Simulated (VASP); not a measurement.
# GdNi: structure and properties in VASP, part 11 of 14

Wanted: the relaxed cell of GdNi and its properties. The start is a cell from a database of measured crystal structures.

VASP 6.6.1, plane waves and PAW; the level of theory is named at each step.

Still holding for the runs below: The magnetic order is the lowest of the few collinear ones that converged above; longer or canted patterns were not tried. A U on the itinerant d states of such a compound is hard to justify; it moves the bands at the Fermi level and favours large moments.

So far, largest spin moment in the PAW sphere (μB): step 2 (magnetic order: ferromagnetic) 7.01; step 3 (magnetic order: antiferromagnetic within the cell) 6.95; step 4 (magnetic order: antiferromagnetic, q = (0, 0, 1/2)) 6.96; step 6 (magnetic order: antiferromagnetic, q = (1/2, 1/2, 0)) 6.97; step 8 (full relaxation (PBEsol + U)) 7.01. The relaxed cell has a, b, c = 3.715, 10.228, 4.097 Å (conventional setting).

### 12. Total and projected DOS (PBEsol + U)

Level of this step: PBEsol, DFT+U (Gd f 7 eV, Ni d 3 eV), spin-polarised from a ferromagnetic start; plane waves and PAW (Gd, Ni) (VASP).

Here the states are counted by energy and projected on the atoms. The mesh is finer than in the run before.

The input, INCAR:

```
SYSTEM = GdNi
PREC = Accurate
ENCUT = 450
EDIFF = 1E-06
NELM = 150
ISMEAR = -5
SIGMA = 0.2
LREAL = .FALSE.
ALGO = Normal
GGA = PS
NBANDS = 53
ISPIN = 2
MAGMOM = 7.015 7.015 -0.051 -0.051
LDAU = .TRUE.
LDAUTYPE = 2
LDAUL = 3 2
LDAUU = 7 3
LDAUJ = 0 0
LDAUPRINT = 1
LASPH = .TRUE.
LMAXMIX = 6
AMIX = 0.2
BMIX = 1E-04
AMIX_MAG = 0.8
BMIX_MAG = 1E-04
LORBIT = 11
LWAVE = .FALSE.
LCHARG = .FALSE.
KPAR = 8
NEDOS = 2001
```

The input, POSCAR:

```
GdNi
1.0
    1.8576797553     -5.1141178439      0.0000000000
    1.8576797553      5.1141178439      0.0000000000
    0.0000000000      0.0000000000      4.0971833396
Gd Ni
2 2
Direct
    0.8615442117      0.1384557883      0.2500000000
    0.1384557883      0.8615442117      0.7500000000
    0.5719458817      0.4280541183      0.2500000000
    0.4280541183      0.5719458817      0.7500000000
```

The input, KPOINTS:

```
Automatic mesh
0
Gamma
8 8 7
0 0 0
```

The projector-augmented-wave data sets are Gd and Ni (PBE family, release 64).

Launch:

```
> mpirun -np 8 vasp_std
```

What it wrote:

```text
[... set-up lines as in an earlier step ...]
 entering main loop
       N       E                     dE             d eps       ncg     rms          rms(c)
DAV:   1     0.421115948162E+03    0.42112E+03   -0.16176E+04 28462   0.465E+03
DAV:   2     0.796489046124E+02   -0.34147E+03   -0.27841E+03 25110   0.490E+02
DAV:   3    -0.466059980697E+01   -0.84310E+02   -0.79328E+02 22007   0.174E+02
DAV:   4    -0.190608433248E+02   -0.14400E+02   -0.14109E+02 32232   0.705E+01
DAV:   5    -0.217699005983E+02   -0.27091E+01   -0.26920E+01 35056   0.254E+01    0.672E+01
DAV:   6    -0.326335581206E+02   -0.10864E+02   -0.10720E+01 29812   0.135E+02    0.502E+01
DAV:   7    -0.334560873237E+02   -0.82253E+00   -0.47151E+00 33792   0.332E+01    0.535E+01
DAV:   8    -0.333353877654E+02    0.12070E+00   -0.13475E+00 33889   0.697E+00    0.476E+01
DAV:   9    -0.337488285022E+02   -0.41344E+00   -0.62049E-01 30216   0.898E+00    0.430E+01
DAV:  10    -0.333217168236E+02    0.42711E+00   -0.24975E+00 28816   0.147E+01    0.225E+01
DAV:  11    -0.333207980192E+02    0.91880E-03   -0.65942E-01 30784   0.743E+00    0.944E+00
DAV:  12    -0.332640413290E+02    0.56757E-01   -0.11937E-01 33984   0.281E+00    0.491E+00
DAV:  13    -0.332610368582E+02    0.30045E-02   -0.35478E-02 33408   0.137E+00    0.529E+00
DAV:  14    -0.332610681225E+02   -0.31264E-04   -0.98428E-03 34032   0.509E-01    0.417E+00
DAV:  15    -0.332607766414E+02    0.29148E-03   -0.91371E-04 33528   0.240E-01    0.293E+00
DAV:  16    -0.332605814241E+02    0.19522E-03   -0.39169E-04 34579   0.176E-01    0.156E+00
DAV:  17    -0.332606902138E+02   -0.10879E-03   -0.18423E-04 34224   0.585E-02    0.696E-01
DAV:  18    -0.332607417498E+02   -0.51536E-04   -0.18389E-04 32152   0.104E-01    0.279E-01
DAV:  19    -0.332607395537E+02    0.21961E-05   -0.35582E-05 31056   0.297E-02    0.182E-01
DAV:  20    -0.332607229252E+02    0.16628E-04   -0.61966E-06 22867   0.203E-02    0.873E-02
DAV:  21    -0.332607079902E+02    0.14935E-04   -0.24792E-06 14260   0.172E-02    0.193E-02
DAV:  22    -0.332607095294E+02   -0.15392E-05   -0.10709E-06 17504   0.102E-02    0.119E-02
DAV:  23    -0.332607118648E+02   -0.23353E-05   -0.39366E-07 10959   0.658E-03    0.442E-03
DAV:  24    -0.332607134147E+02   -0.15499E-05   -0.19300E-07 10815   0.578E-03    0.329E-03
DAV:  25    -0.332607147541E+02   -0.13395E-05   -0.15144E-07 10684   0.388E-03    0.258E-03
DAV:  26    -0.332607147328E+02    0.21373E-07   -0.85998E-08 10554   0.394E-03
   1 F= -.33260715E+02 E0= -.33260715E+02  d E =0.000000E+00  mag=    14.7493
 -----------------------------------------------------------------------------
|                                                                             |
|           W    W    AA    RRRRR   N    N  II  N    N   GGGG   !!!           |
|           W    W   A  A   R    R  NN   N  II  NN   N  G    G  !!!           |
|           W    W  A    A  R    R  N N  N  II  N N  N  G       !!!           |
|           W WW W  AAAAAA  RRRRR   N  N N  II  N  N N  G  GGG   !            |
|           WW  WW  A    A  R   R   N   NN  II  N   NN  G    G                |
|           W    W  A    A  R    R  N    N  II  N    N   GGGG   !!!           |
|                                                                             |
|     Tetrahedron method does not include variations of the Fermi             |
|     occupations, so forces and stress will be inaccurate. We suggest        |
|     using a different smearing scheme ISMEAR = 1 or 2 for metals in         |
|     relaxations.                                                            |
|                                                                             |
 -----------------------------------------------------------------------------
```

Elapsed: 2.3 min, on 8 MPI ranks of Intel Xeon 6975P-C (Granite Rapids), shared host; peak memory 4.7 GiB; 14 min of CPU time.

OUTCAR, selected parts (step 12):

```text
   k-points           NKPTS =     84   k-points in BZ     NKDIM =     84   number of bands    NBANDS=     53

   NELECT =      56.0000    total number of electrons

atom =   1  type =  1  l = 3

 onsite density matrix

spin component  1

  0.9905  0.0000  0.0002 -0.0000  0.0000 -0.0000 -0.0000
  0.0000  0.9906 -0.0000  0.0000 -0.0000  0.0000  0.0000
  0.0002 -0.0000  0.9903  0.0000 -0.0000  0.0000 -0.0000
 -0.0000  0.0000  0.0000  0.9908  0.0000 -0.0003  0.0000
  0.0000 -0.0000 -0.0000  0.0000  0.9902 -0.0000 -0.0001
 -0.0000  0.0000  0.0000 -0.0003 -0.0000  0.9906  0.0000
 -0.0000  0.0000 -0.0000  0.0000 -0.0001  0.0000  0.9904

spin component  2

  0.0026 -0.0000  0.0006  0.0000  0.0000  0.0000 -0.0000
 -0.0000  0.0030 -0.0000  0.0000  0.0000 -0.0000  0.0000
  0.0006 -0.0000  0.0022 -0.0000 -0.0000 -0.0000  0.0000
  0.0000  0.0000 -0.0000  0.0025 -0.0000 -0.0006 -0.0000
  0.0000  0.0000 -0.0000 -0.0000  0.0032  0.0000  0.0006
  0.0000 -0.0000 -0.0000 -0.0006  0.0000  0.0034 -0.0000
 -0.0000  0.0000  0.0000 -0.0000  0.0006 -0.0000  0.0029

 occupancies and eigenvectors

  o =  0.0018  v =  0.0000  0.0000  0.0000  0.0000  0.0000  0.0000  0.0000  0.6128  0.0000 -0.7902 -0.0000 -0.0000 -0.0000  0.0000      0.0000  0.0000  0.0000  0.0000  0.0000  0.0000  0.0000  0.0000  0.0000  0.0000  0.0000  0.0000  0.0000  0.0000
  o =  0.0022  v =  0.0000  0.0000  0.0000  0.0000  0.0000  0.0000  0.0000  0.0000 -0.0000  0.0000 -0.8981  0.0000 -0.4398 -0.0000      0.0000  0.0000  0.0000  0.0000  0.0000  0.0000  0.0000  0.0000  0.0000  0.0000  0.0000  0.0000  0.0000  0.0000
  o =  0.0024  v =  0.0000  0.0000  0.0000  0.0000  0.0000  0.0000  0.0000  0.0000  0.0000 -0.0000  0.0000  0.6080  0.0000 -0.7939      0.0000  0.0000  0.0000  0.0000  0.0000  0.0000  0.0000  0.0000  0.0000  0.0000  0.0000  0.0000  0.0000  0.0000
  o =  0.0030  v =  0.0000  0.0000  0.0000  0.0000  0.0000  0.0000  0.0000  0.0000 -1.0000  0.0000  0.0000  0.0000  0.0000  0.0000      0.0000  0.0000  0.0000  0.0000  0.0000  0.0000  0.0000  0.0000  0.0000  0.0000  0.0000  0.0000  0.0000  0.0000
  o =  0.0031  v =  0.0000  0.0000  0.0000  0.0000  0.0000  0.0000  0.0000 -0.7902  0.0000 -0.6128 -0.0000 -0.0000 -0.0000  0.0000      0.0000  0.0000  0.0000  0.0000  0.0000  0.0000  0.0000  0.0000  0.0000  0.0000  0.0000  0.0000  0.0000  0.0000
  o =  0.0037  v =  0.0000  0.0000  0.0000  0.0000  0.0000  0.0000  0.0000  0.0000 -0.0000 -0.0000  0.4398 -0.0000 -0.8981 -0.0000      0.0000  0.0000  0.0000  0.0000  0.0000  0.0000  0.0000  0.0000  0.0000  0.0000  0.0000  0.0000  0.0000  0.0000
  o =  0.0037  v =  0.0000  0.0000  0.0000  0.0000  0.0000  0.0000  0.0000  0.0000 -0.0000  0.0000 -0.0000 -0.7939  0.0000 -0.6080      0.0000  0.0000  0.0000  0.0000  0.0000  0.0000  0.0000  0.0000  0.0000  0.0000  0.0000  0.0000  0.0000  0.0000
  o =  0.9902  v = -0.6028  0.0000  0.7979 -0.0000  0.0000 -0.0000 -0.0000  0.0000  0.0000  0.0000  0.0000  0.0000  0.0000  0.0000      0.0000  0.0000  0.0000  0.0000  0.0000  0.0000  0.0000  0.0000  0.0000  0.0000  0.0000  0.0000  0.0000  0.0000
  o =  0.9902  v =  0.0000  0.0000  0.0000  0.0000 -0.9104 -0.0000 -0.4136  0.0000  0.0000  0.0000  0.0000  0.0000  0.0000  0.0000      0.0000  0.0000  0.0000  0.0000  0.0000  0.0000  0.0000  0.0000  0.0000  0.0000  0.0000  0.0000  0.0000  0.0000
  o =  0.9904  v =  0.0000 -0.0000  0.0000  0.0000 -0.4136  0.0000  0.9104  0.0000  0.0000  0.0000  0.0000  0.0000  0.0000  0.0000      0.0000  0.0000  0.0000  0.0000  0.0000  0.0000  0.0000  0.0000  0.0000  0.0000  0.0000  0.0000  0.0000  0.0000
  o =  0.9904  v =  0.0000  0.0000 -0.0000 -0.5912 -0.0000 -0.8065  0.0000  0.0000  0.0000  0.0000  0.0000  0.0000  0.0000  0.0000      0.0000  0.0000  0.0000  0.0000  0.0000  0.0000  0.0000  0.0000  0.0000  0.0000  0.0000  0.0000  0.0000  0.0000
[...]
atom =   4  type =  2  l = 2

 onsite density matrix

spin component  1

spin component  2

  0.8772  0.0000  0.0000 -0.0000 -0.0000
  0.0000  0.8446  0.0000  0.0000  0.0000
  0.0000  0.0000  0.8671  0.0000  0.0179
 -0.0000  0.0000  0.0000  0.8935  0.0000
 -0.0000  0.0000  0.0179  0.0000  0.8637

 occupancies and eigenvectors

  o =  0.8055  v =  0.0000  1.0000  0.0000  0.0000 -0.0000  0.0000  0.0000  0.0000  0.0000  0.0000      0.0000  0.0000  0.0000  0.0000  0.0000  0.0000  0.0000  0.0000  0.0000  0.0000
  o =  0.8176  v =  0.0000  0.0000 -0.6077  0.0000  0.7942  0.0000  0.0000  0.0000  0.0000  0.0000      0.0000  0.0000  0.0000  0.0000  0.0000  0.0000  0.0000  0.0000  0.0000  0.0000
  o =  0.8446  v =  0.0000  0.0000  0.0000  0.0000  0.0000  0.0000  1.0000  0.0000  0.0000 -0.0000      0.0000  0.0000  0.0000  0.0000  0.0000  0.0000  0.0000  0.0000  0.0000  0.0000
  o =  0.8474  v =  0.0000  0.0000  0.0000  0.0000  0.0000  0.0000 -0.0000  0.6729 -0.0000 -0.7397      0.0000  0.0000  0.0000  0.0000  0.0000  0.0000  0.0000  0.0000  0.0000  0.0000
  o =  0.8654  v =  0.0000  0.0000  0.7942 -0.0000  0.6077  0.0000  0.0000  0.0000  0.0000  0.0000      0.0000  0.0000  0.0000  0.0000  0.0000  0.0000  0.0000  0.0000  0.0000  0.0000
  o =  0.8665  v =  1.0000  0.0000  0.0000  0.0000  0.0000  0.0000  0.0000  0.0000  0.0000  0.0000      0.0000  0.0000  0.0000  0.0000  0.0000  0.0000  0.0000  0.0000  0.0000  0.0000
  o =  0.8753  v =  0.0000  0.0000 -0.0000 -1.0000 -0.0000  0.0000  0.0000  0.0000  0.0000  0.0000      0.0000  0.0000  0.0000  0.0000  0.0000  0.0000  0.0000  0.0000  0.0000  0.0000
  o =  0.8772  v =  0.0000  0.0000  0.0000  0.0000  0.0000  1.0000  0.0000  0.0000  0.0000  0.0000      0.0000  0.0000  0.0000  0.0000  0.0000  0.0000  0.0000  0.0000  0.0000  0.0000
  o =  0.8833  v =  0.0000  0.0000  0.0000  0.0000  0.0000  0.0000 -0.0000 -0.7397  0.0000 -0.6729      0.0000  0.0000  0.0000  0.0000  0.0000  0.0000  0.0000  0.0000  0.0000  0.0000
  o =  0.8935  v =  0.0000  0.0000  0.0000  0.0000  0.0000  0.0000  0.0000 -0.0000 -1.0000 -0.0000      0.0000  0.0000  0.0000  0.0000  0.0000  0.0000  0.0000  0.0000  0.0000  0.0000

 E-fermi :   5.1397

 spin component 1
 k-point     1 :       0.0000    0.0000    0.0000
  band No.  band energies     occupation
    ...
     30       3.2711      1.00000
     31       3.4494      1.00000
     32       3.5069      1.00000
     33       3.6535      1.00000
     34       3.9229      1.00000
     35       5.8648      0.00000
     36       6.0108      0.00000
     37       6.1232      0.00000
     38       6.8840      0.00000
     39       7.2022      0.00000
    ...

 k-point     2 :       0.1250    0.0000    0.0000
  band No.  band energies     occupation
    ...
     30       3.2732      1.00000
     31       3.4087      1.00000
     32       3.5020      1.00000
     33       3.6975      1.00000
     34       3.8805      1.00000
     35       5.3248      0.21115
     36       5.6405      0.00000
     37       6.1302      0.00000
     38       6.8670      0.00000
     39       7.5046      0.00000
    ...

  Total       -0.1491859     -0.0330706      0.1845063      0.0000000     -0.0000000      0.0000000
  in kB       -3.0703046     -0.6806063      3.7972120      0.0000000     -0.0000000      0.0000000
  external PRESSURE =       0.0154337 kB  Pullay stress =       0.0000000 kB

 POSITION                                       TOTAL-FORCE (eV/Angst)
 -----------------------------------------------------------------------------------
      1.85768     -3.69796      1.02430         0.000000      0.022649      0.000000
      1.85768      3.69796      3.07289         0.000000     -0.022649      0.000000
      1.85768     -0.73588      1.02430         0.000000      0.003029      0.000000
      1.85768      0.73588      3.07289         0.000000     -0.003029     -0.000000
 -----------------------------------------------------------------------------------
    total drift:                                0.000000      0.000000     -0.000000

  FREE ENERGIE OF THE ION-ELECTRON SYSTEM (eV)
  ---------------------------------------------------
  free  energy   TOTEN  =       -33.2607147328 eV

  energy  without entropy=      -33.2607147328  energy(sigma->0) =      -33.26071473

 magnetization (x)
# of ion       s       p       d       f       tot
--------------------------------------------------
    1        0.006  -0.057   0.149   6.909   7.006
    2        0.006  -0.057   0.149   6.909   7.006
    3       -0.007   0.043  -0.116   0.000  -0.080
    4       -0.007   0.043  -0.116   0.000  -0.080
--------------------------------------------------
tot         -0.002  -0.027   0.065  13.817  13.853

[... 7 parts as in an earlier step ...]

[... 14 further parts left out ...]
```

With tetrahedra the forces and stress of a metal are not exact derivatives of the energy.

This step gave:

* SCF cycles: 26
* irreducible k-points: 84
* free energy (TOTEN): -33.26 eV
* Fermi energy: 5.140 eV
* pressure: 0.001543 GPa
* moment of the cell, from the last line of the log: 14.75 μB
* DOS at the Fermi level: 2.891 states/eV/cell

The density of states has structure finer than the step of the table below, so its rows give means over 0.5 eV, whole bins alone (the curve runs from -12.0 to 3.14 eV). Peaks (eV: height): total up -7.99: 143; total down -2.86: 8.00, -2.53: 6.74, -1.86: 8.65, -1.73: 10.0; Ni d up -2.33: 4.92, -1.79: 6.04, -1.66: 7.20, -1.40: 6.22; Ni d down -2.86: 6.00, -2.53: 5.43, -1.86: 7.61, -1.73: 8.72; Ni s down -3.66: 0.474, -3.19: 0.239, -1.73: 0.154, -1.20: 0.292.

States under -12.0 eV and over 3.1 eV are left out. Density of states against energy, zero at the Fermi level; means over each step; values in states/eV/cell:

```
energy (eV)  total up  total down  Ni d up  Ni d down  Ni s down  Gd f up  Gd f down
       -8.5         0           0        0          0          0        0          0
       -8.0      28.0           0   0.0253          0          0     27.5          0
       -7.5         0           0        0          0          0        0          0
       -7.0         0           0        0          0          0        0          0
       -6.5   0.00813           0        0          0          0        0          0
       -6.0     0.100     0.00845   3.5e-4     2.0e-5    0.00263   2.0e-4          0
       -5.5     0.185      0.0977  0.00190     7.8e-4     0.0304   3.8e-4          0
       -5.0     0.302       0.186  0.00732    0.00365     0.0580   4.0e-4     3.1e-5
       -4.5     0.453       0.322   0.0238     0.0157      0.102   8.1e-4     2.0e-4
       -4.0     0.905       0.598    0.120     0.0746      0.179  0.00241     4.4e-4
       -3.5      1.57        1.20    0.530      0.405      0.237  0.00477    0.00208
       -3.0      4.12        4.96     2.55       3.44      0.162   0.0151     0.0126
       -2.5      5.17        5.71     3.95       4.53     0.0580   0.0195     0.0171
       -2.0      4.66        5.31     3.72       4.48     0.0489   0.0136     0.0142
       -1.5      5.66        4.28     4.50       3.41      0.101   0.0167     0.0137
       -1.0      1.22        1.36    0.737      0.699      0.106  0.00380    0.00570
       -0.5      1.66       0.624    0.520      0.146     0.0417  0.00552    0.00523
        0.0      1.60        1.40    0.369      0.258     0.0540  0.00569     0.0137
        0.5      2.09        1.42    0.423      0.211     0.0342  0.00781     0.0186
        1.0      2.31        1.83    0.425      0.236     0.0194  0.00926     0.0340
        1.5      2.03        2.40    0.401      0.278     0.0165  0.00936     0.0668
        2.0      1.23        2.19    0.217      0.293    0.00780  0.00677      0.105
        2.5     0.744        1.35    0.119      0.174    0.00387  0.00468      0.130
```

The finer mesh and the other smearing move the Fermi level by +0.00 eV from the 6×6×5 run, a small shift, which tests the Fermi level alone.

(Part 11 of 14 ends here.)

[Lines on the potential files, build, host, timing and source positions are cut from VASP's logs without a mark.]

[Logs are printed without paths, hosts, clocks, repeated set-up lines and the standing remarks that a program may print on its own settings, such as how far it seeks lower states.]

[Hosts, paths, dates, database ids (printed as entryN), source tags and the programs' standing remarks are cut or masked in the printed files.]

[A measured line is paired with the nearest computed mode of its activity, which favours agreement.]

[In band tables of VASP the shares of atoms and orbitals are scaled to a sum of 1 inside the atoms' spheres.]
